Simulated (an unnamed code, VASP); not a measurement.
# PtSeS (1T-PtSSe, 1 layer): VASP beside the unnamed code

Aim: how closely do two programs agree when they are given the same cell, functional and k mesh? Of the first pair: The structure shown is the start of the unnamed-code relaxation below; VASP solves that cell, so the two are compared at the walk's first step.

Calculated with the unnamed code; plane waves, with VASP 6.6.1 beside it; PBE.

**1. Set-up**

The cell holds 3 atoms: 1 Se, 1 Pt and 1 S. Its edges and angles: a = 3.660 Å, b = 3.660 Å, c = 17.122 Å, α = 90.0°, β = 90.0°, γ = 120.0°. Vacuum lies along c.

**2. The unnamed code: relaxation, PBE**

The unnamed code runs on its default PAW (the set named soft_2) files.

The two programs are compared at the cell with which this relaxation starts, whose forces are those of its first step.

File input.yaml:

```yaml
crystal:
  lattice:
    - [3.66, 0.0, 0.0]
    - [-1.83, 3.1696529779, 0.0]
    - [0.0, 0.0, 17.1224076469]
  atoms:
    - { symbol: Se, position: [0.6666666667, 0.3333333333, 0.4380225115] }
    - { symbol: Pt, position: [0.0, 0.0, 0.5097402559] }
    - { symbol: S, position: [0.3333333333, 0.6666666667, 0.5619774885] }
kpoints:
  mp_grid: { grid: [12, 12, 1] }
hamiltonian:
  xc: pbe
scf:
  occupations: { method: fermi_dirac, width: 0.05 }
  convergence: { dr2_threshold: 1.0e-08 }
efield:
  axis: 3
  dipole_correction: true
  ramp_position: 0.97
  ramp_width: 0.04
relax:
  f_tol: 0.01
  cell: { fix: [c, alpha, beta] }
output:
  write_potential: true
  write_density: true
  volumetric_format: npy
```

Command:

```sh
dft run input.yaml --threads 2 --pin off --max-ram 4096MiB --backend cpu --events-out ev --progress --plain --runs-dir out
```

Numbers of over 12 decimals in the logs are rounded to 6 here.

What it wrote:

```text
Warning: relax.cell: scf.convergence.dr2_threshold = 1e-8 eV is looser than the 3e-10 eV advised for a relaxation that steers and ends on the stress (1e-10 eV for each atom of the cell: 3). What an SCF threshold leaves in a stress goes as its square root, and in the free energy as the threshold itself, and one threshold admits the most on a small cell: [figures from the program's tests cut] Set scf.convergence.dr2_threshold to 3e-10 eV or tighter. The threshold is an SCF's pass mark: one that does not reach it within its budget of iterations ends unconverged, or closes short of it on a stop that the run arms, and scf.convergence.dr2_threshold's page says what that costs each kind of run
Engine: dft, aarch64-unknown-linux-gnu
Pseudopotentials: kind: paw
Pseudopotential: Se, paw, valence charge 16, recommended cutoff 420 eV (normal), Se.paw
Pseudopotential: Pt, paw, valence charge 18, recommended cutoff 420 eV (normal), Pt.paw
Pseudopotential: S, paw, valence charge 6, recommended cutoff 420 eV (normal), S.paw
Functional definition: PBE
  parameter kappa = 0.804
  parameter beta = 0.066725
  exchange = pbe_x(kappa = kappa, mu = beta*pi^2/3)
  correlation = pbe_c(beta = beta)
Crystal: 3 atoms, lattice volume = 198.636 Å³
Basis set: ecut = 420 eV, 3849 PW (Γ), exchange–correlation on 50×50×240 points (8 copies of the dense FFT grid, shifted against one another)
Bands: 24, of which v1, the nominal top of the filled ones, is band 20 counted from 1 (19 counted from 0)
Symmetry: 6 space group operations
Space group: P3m1 (ITA 156), of the structure as read, at distance tolerance 5.8e-5 Å
k-points: 19 of 144 (time reversal used)
Non-local potential: Se, projectors of the file, l = 0: 2, l = 1: 2, l = 2: 3, l = 3: 1
Non-local potential: Pt, projectors of the file, l = 0: 3, l = 1: 2, l = 2: 2, l = 3: 1
Non-local potential: S, projectors of the file, l = 0: 2, l = 1: 2, l = 2: 2
PAW form: soft (Blöchl's): semilocal exchange-correlation on the pseudo side does not see the compensation charge
PAW one-centre angular grid: Se, 590 points (default); XC on 64 Gauss nodes
PAW one-centre angular grid: Pt, 590 points (default); XC on 64 Gauss nodes
PAW one-centre angular grid: S, 110 points (default); XC on 64 Gauss nodes
Initial density: superposition of atomic densities (neutral atoms: chi_scale 0, normalization atom), corrected by the library's trained network
Initial wavefunctions: pseudopotential atomic-orbital guess
Functional: x = pbe(κ = 0.804, μ = 0.219515), c = pbe(β = 0.066725)
SCF iter   1: F=—  HF=-18894.610913 eV  |F-HF|=—  |Δ(HF+E_count)|=         —  Δρ=2.74e-3  dr2=2.49e-2  ethr=1.77e-3  p=-0.046 e·Å  D=-4.16e-2 V/Å  ΔV_dip=0.71 eV  dr2_dipole=1.72e-3  V_vac-E_F(+/−)=5.39/4.68 eV  ⟨swp⟩=8.1  Hψ=2477  notcnv=0
efield: sawtooth ramp at fractional position 0.9700 (set: `efield.ramp_position`, or a place that a band, a saddle search or an elastic batch's reference lends), width 0.0400; the density the first Hamiltonian is built on has a dipole p = -0.046 e·Å; the dipole correction subtracts the counter field D = -4.16e-2 V/Å, which shifts the + side's vacuum level by +0.71 eV against the − side's; the planar-averaged density in the ramp window peaks in size at 3.1e-5 e/Å³
preconditioner: auto → Resta (q_TF=auto, 2.089 Å⁻¹)  ε∞=2.6  [insulator: Δε(μ)=1.067 eV  Ē_g=9.689 eV  σ=0.050 eV  W_gap=1.00  n_scr=28 (ndim 8)  ℏωp=12.4 eV  f_vac=0.684  D(μ)=0.00/eV (n_scr^D=0)  ε∞_Penn≈2.6  vacuum switching on, ρ_ref=6.8e-3 e/Å³]
SCF iter   2: F=—  HF=-18894.607977 eV  |F-HF|=—  |Δ(HF+E_count)|=   2.94e-3  Δρ=1.49e-3  dr2=8.91e-3  ethr=6.22e-5  p=-0.058 e·Å  D=-5.26e-2 V/Å  ΔV_dip=0.90 eV  dr2_dipole=1.26e-3  V_vac-E_F(+/−)=5.40/4.50 eV  ⟨swp⟩=2.2  Hψ=909  notcnv=0
SCF iter   3: F=—  HF=-18894.607514 eV  |F-HF|=—  |Δ(HF+E_count)|=   4.63e-4  Δρ=8.50e-4  dr2=5.41e-3  ethr=2.23e-5  p=-0.048 e·Å  D=-4.38e-2 V/Å  ΔV_dip=0.75 eV  dr2_dipole=1.05e-3  V_vac-E_F(+/−)=5.32/4.57 eV  ⟨swp⟩=2.0  Hψ=683  notcnv=0
SCF iter   4: F=—  HF=-18894.606927 eV  |F-HF|=—  |Δ(HF+E_count)|=   5.87e-4  Δρ=2.57e-4  dr2=1.15e-4  ethr=1.35e-5  p=-0.053 e·Å  D=-4.83e-2 V/Å  ΔV_dip=0.83 eV  dr2_dipole=4.83e-6  V_vac-E_F(+/−)=5.33/4.51 eV  ⟨swp⟩=2.0  Hψ=586  notcnv=0
SCF iter   5: F=—  HF=-18894.606945 eV  |F-HF|=—  |Δ(HF+E_count)|=   1.77e-5  Δρ=1.18e-4  dr2=4.01e-5  ethr=2.86e-7  p=-0.052 e·Å  D=-4.78e-2 V/Å  ΔV_dip=0.82 eV  dr2_dipole=8.53e-7  V_vac-E_F(+/−)=5.33/4.51 eV  ⟨swp⟩=3.1  Hψ=986  notcnv=0
[...]
SCF 5 converged in 6 iterations: F = -18895.253633 eV  dr2 = 9.82e-10
relax step   5: F+E_penalty+E_count = -18895.25363256 eV  Δ(F+E_penalty+E_count) = -1.695e-5 eV  max|allowed force component| = 3.640e-4 eV/Å  Δτ_max = 0.0014 Å  P = +0.001 GPa  Ω = 198.687 Å³  energy of the carried Pulay correction = -3.287e-6 eV  fix = [c, alpha, beta]  reactions: c +0.002 GPa  (6 SCF iters, accepted)
Initial wavefunctions: pseudopotential atomic-orbital guess (no wavefunctions were taken with the density)
iter 1 solved again at ethr=4.26e-7 eV; its pass at ethr=3.10e-3 eV (dr2=1.71e-4 eV) is discarded
SCF iter   1: F=—  HF=-18895.252969 eV  |F-HF|=—  |Δ(HF+E_count)|=         —  Δρ=4.44e-5  dr2=8.96e-8  ethr=4.26e-7  p=-0.048 e·Å  D=-4.33e-2 V/Å  ΔV_dip=0.74 eV  dr2_dipole=2.68e-9  V_vac-E_F(+/−)=5.57/4.83 eV  ⟨swp⟩=4.2  Hψ=3755  notcnv=0
efield: sawtooth ramp at fractional position 0.9700 (set: `efield.ramp_position`, or a place that a band, a saddle search or an elastic batch's reference lends), width 0.0400; the density the first Hamiltonian is built on has a dipole p = -0.048 e·Å; the dipole correction subtracts the counter field D = -4.33e-2 V/Å, which shifts the + side's vacuum level by +0.74 eV against the − side's; the planar-averaged density in the ramp window peaks in size at 1.0e-5 e/Å³
eigensolver tolerance schedule: the retry pair's looser diagonalisation over-reported the residual by 1903.30 of it (diagonalisation noise at 0.35 of the residual, at the tolerance the schedule requests for it); recorded, not acted on — ethr = c·dr2/N_el stays at c = 1.0e-1
preconditioner: auto → Resta (q_TF=auto, 2.089 Å⁻¹)  ε∞=2.9  [insulator: Δε(μ)=1.522 eV  Ē_g=8.914 eV  σ=0.050 eV  W_gap=1.00  n_scr=28 (ndim 8)  ℏωp=12.4 eV  f_vac=0.663  D(μ)=0.00/eV (n_scr^D=0)  ε∞_Penn≈2.9  vacuum switching on, ρ_ref=5.8e-3 e/Å³]
SCF iter   2: F=—  HF=-18895.253420 eV  |F-HF|=—  |Δ(HF+E_count)|=   4.51e-4  Δρ=2.22e-5  dr2=2.44e-8  ethr=2.24e-10  p=-0.048 e·Å  D=-4.33e-2 V/Å  ΔV_dip=0.74 eV  dr2_dipole=1.26e-9  V_vac-E_F(+/−)=5.57/4.83 eV  ⟨swp⟩=3.4  Hψ=1102  notcnv=0
SCF iter   3: F=—  HF=-18895.253618 eV  |F-HF|=—  |Δ(HF+E_count)|=   1.98e-4  Δρ=4.40e-6  dr2=3.75e-8  ethr=2.50e-11  p=-0.048 e·Å  D=-4.33e-2 V/Å  ΔV_dip=0.74 eV  dr2_dipole=7.71e-9  V_vac-E_F(+/−)=5.57/4.83 eV  ⟨swp⟩=15.8  Hψ=3714  notcnv=0
SCF iter   4: F=-18895.253637 eV  HF=-18895.253633 eV  |F-HF|=3.47e-6  |Δ(HF+E_count)|=   1.54e-5  Δρ=1.52e-6  dr2=6.28e-9  ethr=2.50e-11  p=-0.048 e·Å  D=-4.33e-2 V/Å  ΔV_dip=0.74 eV  dr2_dipole=1.47e-9  V_vac-E_F(+/−)=5.57/4.83 eV  ⟨swp⟩=9.6  Hψ=3283  notcnv=0
SCF 6 converged in 4 iterations: F = -18895.253637 eV  dr2 = 6.28e-9
relax step   6: F+E_penalty+E_count = -18895.25363693 eV  Δ(F+E_penalty+E_count) = -4.374e-6 eV  max|allowed force component| = 3.663e-4 eV/Å  Δτ_max = 0.0000 Å  P = -0.000 GPa  Ω = 198.687 Å³  fix = [c, alpha, beta]  reactions: c +0.001 GPa  stress off target by 6.82e-4 GPa on what of the cell is left free  SCF on the basis re-selected at this cell (its energy is not comparable with the rows above)  (4 SCF iters)
basis re-selected at this cell: Δ(F+E_penalty+E_count) = -4.374e-6 eV, ΔP = -0.001 GPa vs the last step (what re-selecting the basis moved, of the pressure what is left beyond the Pulay correction that the steps carried, after the strain that the cell walked since its last selection, with what the two solves' SCF thresholds leave and, on support functions, any second-order correction that the steps lacked; it is no m [...]
WARN: The input density's exchange-correlation potential varies sharply where the density is thin. Do not read a vacuum level from v_tot or v_xc, or from such a field of the output density. On a cell that repeats whose density bears no net charge and no dipole along the vacuum's axis use v_es (v_loc + v_h of the components); under efield.dipole_correction with no amplitude use v_es + v_field, which holds any external [...]
SCF converged after 4 iterations
Free energy (F): -18895.253637 eV
Harris-Foulkes:  -18895.253633 eV  (|F-HF|=3.47e-6)
Internal energy: -18895.253637 eV  (E = F + TS)
E sigma→0 (E₀):  -18895.253637 eV
Entropy (-TS):   -0.000000 eV (-0.000 meV/atom)
Fermi energy:    -0.179736 eV
Dipole field:    D = -0.043366 V/Å  (p = -0.047616 e·Å, saw-weighted, corrected)
Work function:   Φ+ = 5.5698 eV   Φ− = 4.8273 eV
Levels:          The Fermi level and band energies are counted from a zero that moves with the ramp; work functions are not
--- Per-component energies (eV) ---
  E_band       = -1128.713659
  E_kinetic    = 860.338921
  E_local      = -26959.640136  (includes V_loc(G=0)·N_el)
  E_nonlocal   = -367.936814
  E_hartree    = 12950.540743
  E_xc         = -462.255927
  E_vxc        = -487.305782  (∫ρ·V_xc dr)
  E_paw        = -11965.657978  (= ΣΔE_a)
  E_vpaw       = -75.112538  (= ΣTr[D̂ρ^β])
  E_aug_tail   = -0.000381  (compensation charges beyond the density's cutoff)
  E_efield     = 0.001032  (sawtooth field / dipole correction)
  E_vefield    = -0.142184  (∫n·V_field dr)
  E_ewald      = 7049.356903
  E_smearing   = -0.000000  (= −TS)
  E_closure    = -0.000000  (closes the sum)
  Σ components = -18895.253637   (vs F -18895.253637, Δ=0.00e0)
--- Forces (eV/Å), atoms counted from 1 ---
  atom   1  Se     0.00000000    -0.00000000    -0.00017710
  atom   2  Pt     0.00000000     0.00000000    -0.00018254
  atom   3  S      0.00000000     0.00000000     0.00036961
  max |Σ_I F_I| component: 9.97e-6 eV/Å
--- Stress (GPa, compression-positive) ---
       -0.000682       0.000000       0.000000
        0.000000      -0.000682       0.000000
        0.000000       0.000000       0.000521
  P = ⅓ Tr σ = -0.0003 GPa (-0.003 kbar)
--- Band table (eV; the first three rows and the last of 19) ---
  k-point 0: bands = [... 16 lower, -2.1219, -1.5260, -1.1331, -1.1331, 2.0626, 2.0626, 3.7736, 4.6868]
  k-point 1: bands = [... 16 lower, -2.3583, -1.5176, -1.1135, -1.0323, 1.6073, 1.9490, 3.9793, 4.9026]
  k-point 2: bands = [... 16 lower, -2.8268, -1.3700, -1.1458, -0.9796, 0.8238, 1.7397, 4.4399, 5.2615]
  k-point 18: bands = [... 16 lower, -3.5905, -3.0808, -1.9804, -1.7169, 0.7068, 1.1793, 5.3962, 7.4207]
--- Relaxed structure (5 steps of the walk, 5 accepted, 1 SCFs on fresh bases) ---
  F+E_penalty+E_count = -18895.25363693 eV   max|allowed force component| = 3.663e-4 eV/Å   (the final SCF, on the basis selected at the relaxed cell)
  cell:  # Å, volume = 198.6867 Å³
    - [3.660468, 0, 0]
    - [-1.830234, 3.170058, 0]
    - [0, 0, 17.1224076469]
  atoms:
    - { symbol: Se, position: [0.666667, 0.333333, 0.427782] }
    - { symbol: Pt, position: [-3.0535877184764005e-18, 0, 0.505789] }
    - { symbol: S, position: [0.333333, 0.666667, 0.576169] }
```

It took 19 s on 2 threads of Arm Neoverse V2, shared host; peak memory 0.45 GiB.

Reading the cycles: dr2 is the Hartree energy of the density residual (eV), the measure of convergence; HF is the Harris–Foulkes estimate of the energy, which meets the free energy F at convergence.

**3. VASP: single point, PBE, start cell, pair 1**

The same cell, functional, mesh and smearing now go to VASP, with its own data sets.

Lines of VASP's logs that name or quote its potential files are left out.

File INCAR:

```
SYSTEM = PtSeS
PREC = Accurate
ENCUT = 400
EDIFF = 1E-06
NELM = 120
ISMEAR = -1
SIGMA = 0.05
LREAL = .FALSE.
ALGO = Normal
GGA = PE
NBANDS = 17
LASPH = .TRUE.
LORBIT = 11
LWAVE = .FALSE.
LCHARG = .FALSE.
ISIF = 2
LDIPOL = .TRUE.
IDIPOL = 3
DIPOL = 0.5 0.5 0.503
LVHAR = .TRUE.
GGA_COMPAT = .FALSE.
EFERMI = MIDGAP
NELMDL = -8
```

File POSCAR:

```
PtSeS
1.0
    3.6600000000      0.0000000000      0.0000000000
   -1.8300000000      3.1696530000      0.0000000000
    0.0000000000      0.0000000000     17.1224080000
Se Pt S
1 1 1
Direct
    0.6666666667      0.3333333333      0.4380225024
    0.0000000000      0.0000000000      0.5097402188
    0.3333333333      0.6666666667      0.5619774976
```

File KPOINTS:

```
Automatic mesh
0
Gamma
12 12 1
0 0 0
```

Potentials, in the order of the species: Se, Pt and S (PBE family, release 64).

Command:

```sh
mpirun -np 1 vasp_std
```

What it wrote:

```text
[banner, memory and clock lines left out]
running    1 mpi-ranks, on    1 nodes
 distrk:  each k-point on    1 cores,    1 groups
 distr:  one band on    1 cores,    1 groups

 POSCAR found type information on POSCAR SePtS
 POSCAR found :  3 types and       3 ions
 LDA part: xc-table for (Slater+PW92), standard interpolation
 POSCAR, INCAR and KPOINTS ok, starting setup
 FFT: planning ... GRIDC
 FFT: planning ... GRID_SOFT
 FFT: planning ... GRID
 WAVECAR not read
 entering main loop
       N       E                     dE             d eps       ncg     rms          rms(c)
DAV:   1     0.151174165012E+03    0.15117E+03   -0.72503E+03   646   0.804E+02
DAV:   2    -0.269338534333E+01   -0.15387E+03   -0.14860E+03   930   0.177E+02
DAV:   3    -0.151755634609E+02   -0.12482E+02   -0.12414E+02   803   0.608E+01
DAV:   4    -0.153857899025E+02   -0.21023E+00   -0.21002E+00   946   0.884E+00
DAV:   5    -0.153894983672E+02   -0.37085E-02   -0.37078E-02   866   0.108E+00
DAV:   6    -0.153896628933E+02   -0.16453E-03   -0.16452E-03   978   0.213E-01
DAV:   7    -0.153896676637E+02   -0.47704E-05   -0.47703E-05   890   0.307E-02
DAV:   8    -0.153896679204E+02   -0.25674E-06   -0.25672E-06   810   0.671E-03    0.190E+01
DAV:   9    -0.143556306160E+02    0.10340E+01   -0.64790E+00   768   0.235E+01    0.111E+01
DAV:  10    -0.142633201659E+02    0.92310E-01   -0.17062E+00   770   0.127E+01    0.464E+00
DAV:  11    -0.141876010913E+02    0.75719E-01   -0.19458E-01   815   0.438E+00    0.935E-01
DAV:  12    -0.141853371805E+02    0.22639E-02   -0.32088E-02   922   0.141E+00    0.229E-01
DAV:  13    -0.141855536598E+02   -0.21648E-03   -0.18185E-03   850   0.319E-01    0.200E-01
DAV:  14    -0.141856910016E+02   -0.13734E-03   -0.47063E-04   835   0.115E-01    0.950E-02
DAV:  15    -0.141857395814E+02   -0.48580E-04   -0.29676E-05   849   0.333E-02    0.375E-02
DAV:  16    -0.141857824213E+02   -0.42840E-04   -0.16811E-05   758   0.233E-02    0.160E-02
DAV:  17    -0.141858074823E+02   -0.25061E-04   -0.54366E-06   745   0.134E-02    0.779E-03
DAV:  18    -0.141858320422E+02   -0.24560E-04   -0.40260E-06   710   0.843E-03    0.227E-03
DAV:  19    -0.141858528531E+02   -0.20811E-04   -0.32201E-06   724   0.542E-03    0.179E-03
DAV:  20    -0.141858676078E+02   -0.14755E-04   -0.31786E-06   682   0.495E-03    0.101E-03
DAV:  21    -0.141858735380E+02   -0.59302E-05   -0.64246E-07   674   0.266E-03    0.175E-03
DAV:  22    -0.141858742441E+02   -0.70604E-06   -0.35536E-08   724   0.934E-04
   1 F= -.14185874E+02 E0= -.14185873E+02  d E =-.333209E-05
```

Hardware: 1 MPI rank of Intel Xeon Platinum 8375C at 2.90GHz (Ice Lake), shared host.

(Continued in part 2 of 2.)

[Lines on the potential files, build, host, timing and source positions are cut from VASP's logs without a mark.]

[Logs are printed without paths, hosts, clocks, repeated set-up lines and the standing remarks that a program may print on its own settings, such as how far it seeks lower states.]

[Hosts, paths, dates, database ids (printed as entryN), source tags and the programs' standing remarks are cut or masked in the printed files.]

[VASP runs that did not converge can be left out without a line of their own.]
